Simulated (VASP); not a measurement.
Calculation: PBE GGA, VASP's PBE PAW potentials (set 64) (plane waves; VASP).

A VASP calculation is set up with these files.

KPOINTS:
```
k-points along high-symmetry lines
15
Line-mode
Reciprocal
  0.000000   0.000000   0.000000 ! GAMMA
  0.500000  -0.500000   0.500000 ! H

  0.500000  -0.500000   0.500000 ! H
  0.000000  -0.000000   0.500000 ! N

  0.000000  -0.000000   0.500000 ! N
  0.000000   0.000000   0.000000 ! GAMMA

  0.000000   0.000000   0.000000 ! GAMMA
  0.250000   0.250000   0.250000 ! P

  0.250000   0.250000   0.250000 ! P
  0.500000  -0.500000   0.500000 ! H

  0.250000   0.250000   0.250000 ! P
  0.000000  -0.000000   0.500000 ! N
```

### INCAR
```
SYSTEM = Eu
PREC = Accurate
ENCUT = 400
EDIFF = 1E-7
NELM = 100
ALGO = Normal
LREAL = .FALSE.
LASPH = .TRUE.
ISMEAR = 0
SIGMA = 0.05
GGA = PE
LMAXMIX = 6
LWAVE = .FALSE.
LCHARG = .FALSE.
LORBIT = 11
ICHARG = 11
```

**POSCAR**
```
Eu
1.0
 -2.2276439632   2.2276439632   2.2276439632
  2.2276439632  -2.2276439632   2.2276439632
  2.2276439632   2.2276439632  -2.2276439632
Eu
1
Cartesian
  0.0000000000   0.0000000000   0.0000000000
```

POTCAR, in this order: Eu_2 (PBE.64 set). Program: vasp_std. Read from the step before: CHGCAR.

Output

### OSZICAR
```
       N       E                     dE             d eps       ncg     rms          rms(c)
DAV:   1     0.742178488099E+01    0.74218E+01   -0.35156E+03  1536   0.675E+02
DAV:   2    -0.202602039333E+01   -0.94478E+01   -0.90131E+01  2200   0.963E+01
DAV:   3    -0.216873379980E+01   -0.14271E+00   -0.12645E+00  1896   0.762E+00
DAV:   4    -0.217080309499E+01   -0.20693E-02   -0.20510E-02  2376   0.122E+00
DAV:   5    -0.217081308205E+01   -0.99871E-05   -0.99872E-05  1936   0.440E-02
DAV:   6    -0.217081309029E+01   -0.82430E-08   -0.83603E-08  2368   0.292E-03
   1 F= -.21708131E+01 E0= -.21703362E+01  d E =-.953787E-03
```

File OUTCAR:
```
 val. band max:        1.8065089843   @ k =   0.3571  -0.3571   0.3571

 cond. band min:       1.8948054501   @ k =   0.1786   0.1786   0.3214



 k-point     1 :       0.0000    0.0000    0.0000
  band No.  band energies     occupation
      1     -16.9008      2.00000
      2     -16.9008      2.00000
      3     -16.9008      2.00000
      4      -2.0807      2.00000
      5       4.2676      0.00000
      6       4.2676      0.00000
      7       4.2676      0.00000
      8       5.9620      0.00000

 k-point     2 :       0.0357   -0.0357    0.0357
  band No.  band energies     occupation
      1     -16.9090      2.00000
      2     -16.9045      2.00000
      3     -16.9045      2.00000
      4      -2.0225      2.00000
      5       4.2453      0.00000
      6       4.2453      0.00000
      7       4.2974      0.00000
      8       5.8233      0.00000

 k-point     3 :       0.0714   -0.0714    0.0714
  band No.  band energies     occupation
      1     -16.9322      2.00000
      2     -16.9154      2.00000
      3     -16.9154      2.00000
      4      -1.8503      2.00000
      5       4.1878      0.00000
      6       4.1878      0.00000
      7       4.3864      0.00000
      8       5.4588      0.00000

 k-point     4 :       0.1071   -0.1071    0.1071
  band No.  band energies     occupation
      1     -16.9675      2.00000
      2     -16.9329      2.00000
      3     -16.9329      2.00000
      4      -1.5722      2.00000
      5       4.1191      0.00000
      6       4.1191      0.00000
      7       4.5335      0.00000
      8       4.9672      0.00000

 k-point     5 :       0.1429   -0.1429    0.1429
  band No.  band energies     occupation
      1     -17.0103      2.00000
      2     -16.9565      2.00000
      3     -16.9565      2.00000
      4      -1.2007      2.00000
      5       4.0666      0.00000
      6       4.0666      0.00000
      7       4.4268      0.00000
      8       4.7364      0.00000
...
```

The 4f electrons are frozen in the core of the lanthanide potential, so 4f levels and their magnetism are missing. The result is a metal: the band maximum and minimum printed in OUTCAR only sort the levels on this path by occupation and don't bound a gap. The density is held fixed in this step, so its total energy and stress have no physical meaning.

The compound is Eu in the bcc structure. It was relaxed first, which changed the volume by -8 %.
